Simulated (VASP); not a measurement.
VASP runs on Ni3Al (L1_2) share one base input (PBE GGA, plane waves, VASP's PBE PAW potentials (set 64)) and change the settings named in each case.

File POSCAR:
```
Ni3Al
1
    3.5017940000     0.0000000000     0.0000000000
    0.0000000000     3.5058800000     0.0000000000
    0.0000000000     0.0000000000     3.6196940000
Al Ni
1 3
Direct
  0.0000000000   0.0000000000   0.0000000000
  0.0000000000   0.5000000000   0.5000000000
  0.5000000000   0.0000000000   0.5000000000
  0.5231620000   0.5000000000   0.0000000000
```

### KPOINTS
```
Automatic mesh
0
Gamma
8 8 8
0 0 0
```

INCAR:
```
SYSTEM = Ni3Al
PREC = Accurate; ENCUT = 400; LREAL = .FALSE.
LASPH = .TRUE.
EDIFF = 1E-6; NELM = 100; ALGO = Normal
LMAXMIX = 4
ISMEAR = 1; SIGMA = 0.1
GGA = PE
MAGMOM = 0.0 3*0.5
ISPIN = 2
ISIF = 2
LWAVE = .FALSE.; LCHARG = .FALSE.; LORBIT = 10
```

POTCAR, in this order: Al Ni (PBE.64 set). Program: vasp_std.

```json
[
 {"change": "base run", "E(σ→0) (eV/atom)": "-5.4614", "pressure (GPa)": "4.09", "largest force (eV/Å)": "0.751", "moment (μB)": "0.71", "−TS (eV)": "-0.0002"},
 {"change": "ISPIN = 1, the spin start removed", "E(σ→0) (eV/atom)": "-5.4568", "pressure (GPa)": "3.68", "largest force (eV/Å)": "0.742", "moment (μB)": "-", "−TS (eV)": "-0.0033"},
 {"change": "MAGMOM = 0 0 0 0", "E(σ→0) (eV/atom)": "-5.4568", "pressure (GPa)": "3.76", "largest force (eV/Å)": "0.742", "moment (μB)": "0.00", "−TS (eV)": "-0.0033"},
 {"change": "MAGMOM = 0.0 0.1 0.1 0.1", "E(σ→0) (eV/atom)": "-5.4568", "pressure (GPa)": "3.79", "largest force (eV/Å)": "0.742", "moment (μB)": "0.00", "−TS (eV)": "-0.0033"},
 {"change": "MAGMOM = 0.0 2.5 2.5 2.5", "E(σ→0) (eV/atom)": "-5.4614", "pressure (GPa)": "4.01", "largest force (eV/Å)": "0.751", "moment (μB)": "0.71", "−TS (eV)": "-0.0003"},
 {"change": "MAGMOM = 0.0 0.5 -0.5 0.5", "E(σ→0) (eV/atom)": "-5.4614", "pressure (GPa)": "4.01", "largest force (eV/Å)": "0.751", "moment (μB)": "0.71", "−TS (eV)": "-0.0002"},
 {"change": "NUPDOWN = 0", "E(σ→0) (eV/atom)": "-5.4568", "pressure (GPa)": "3.74", "largest force (eV/Å)": "0.742", "moment (μB)": "0.00", "−TS (eV)": "-0.0033"},
 {"change": "NUPDOWN = 1", "E(σ→0) (eV/atom)": "___", "pressure (GPa)": "___", "largest force (eV/Å)": "___", "moment (μB)": "1.00", "−TS (eV)": "___"},
 {"change": "NUPDOWN = 2", "E(σ→0) (eV/atom)": "___", "pressure (GPa)": "___", "largest force (eV/Å)": "___", "moment (μB)": "2.00", "−TS (eV)": "___"}
]
```

**Question.** Fill in the missing entries.

**Answer.** 
- NUPDOWN = 1, E(σ→0) (eV/atom): -5.4558
- NUPDOWN = 1, pressure (GPa): 4.33
- NUPDOWN = 1, largest force (eV/Å): 0.771
- NUPDOWN = 1, −TS (eV): -0.0006
- NUPDOWN = 2, E(σ→0) (eV/atom): -5.3624
- NUPDOWN = 2, pressure (GPa): 7.04
- NUPDOWN = 2, largest force (eV/Å): 0.775
- NUPDOWN = 2, −TS (eV): -0.0004

Left out are runs that ran out of time, are held back, or changed the cell or the kind of run, fixed moments of cells without a moment, rows past the twelfth, gaps on odd meshes, pressures of charged cells and columns that move by less than the noise.

The compound is Ni3Al in the L1_2 structure. The cell was not relaxed at this level, it is distorted from the ideal structure. Small differences in pressure between runs that reach the same energy and moment are numerical noise.
